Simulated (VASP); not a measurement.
Set up this calculation in VASP 6.6.1, as the native input.

| Quantity | Value |
| --- | --- |
| Task | single point |
| Functional | PBE |
| Potentials or basis | VASP PAW PBE potentials, release 64 (Al, Hg, S) |
| Cutoff | 520 eV |
| k mesh | 3 × 3 × 1 |
| Occupations | methfessel-paxton, width 0.15 eV |
| Spin | no spin polarisation |
| Dipole correction | no |
| Further INCAR settings | ALGO = Fast; EDIFF = 1e-07; NBANDS = 55 |

The structure of Al2HgS4 lies in POSCAR:

```
Al2HgS4
1.0
    5.4333380000      0.0000000000      0.0000000000
    0.0307630000      5.5145920000      0.0000000000
    0.0000000000      0.0000000000     17.6178030000
Al Hg S
4 2 8
Direct
    0.5928917340      0.5960995845      0.0398612699
    0.1191774106      0.0758003493      0.3359053907
    0.0866625655      0.5686698127      0.1752225292
    0.5839365589      0.0943765196      0.4764948842
    0.0874930044      0.0516183246      0.0366742096
    0.5992408036      0.5819708874      0.3216389126
    0.8494334971      0.8464617147      0.2540077216
    0.3406038624      0.3657670413      0.5354596711
    0.8266419444      0.3011706034      0.1087388706
    0.2755116026      0.8434268573      0.4044484434
    0.2997136516      0.2810333022      0.2476642519
    0.8024682862      0.7915862134      0.5337455527
    0.3134188254      0.8086202932      0.1175600613
    0.8404947868      0.3231718684      0.4006156727
```

The cell was built by a generator and needn't be a form met in nature.

The input as run:

INCAR

```
SYSTEM = Al2HgS4
PREC     = Accurate       ! precision mode
ENCUT    = 520            ! plane-wave cutoff, eV
EDIFF    = 1E-7           ! SCF threshold, eV
ISMEAR   = 1              ! smearing method
SIGMA    = 0.15           ! smearing width, eV
LREAL    = .False.        ! projectors in reciprocal space
LASPH    = .True.         ! aspherical terms in the spheres
NELM     = 80             ! most SCF steps
ALGO     = Fast           ! electronic algorithm
ISIF     = 2              ! what is computed and relaxed
LWAVE    = .False.        ! write WAVECAR
LCHARG   = .False.        ! write CHGCAR
GGA      = PE             ! functional
NBANDS   = 55             ! bands
```

KPOINTS

```
regular mesh
0
Gamma
  3 3 1
  0 0 0
```

Potentials or basis: VASP PAW PBE potentials, release 64 (Al, Hg, S).

The run is started by

```bash
$ cat potpaw_PBE.64/Al/POTCAR potpaw_PBE.64/Hg/POTCAR potpaw_PBE.64/S/POTCAR > POTCAR
$ mpirun -np 1 vasp_std > vasp.out
```

It gave:

The largest force is 5.323 eV/Å and the band gap on the k mesh is none (metal or under the smearing width).

Caveat: the k mesh is coarse (spacing up to 0.39 Å⁻¹), so the values aren't converged.

Run time: 4.3 min on 1 thread of Intel(R) Xeon(R) 6975P-C (Granite Rapids) (shared host), peak memory 0.58 GiB.
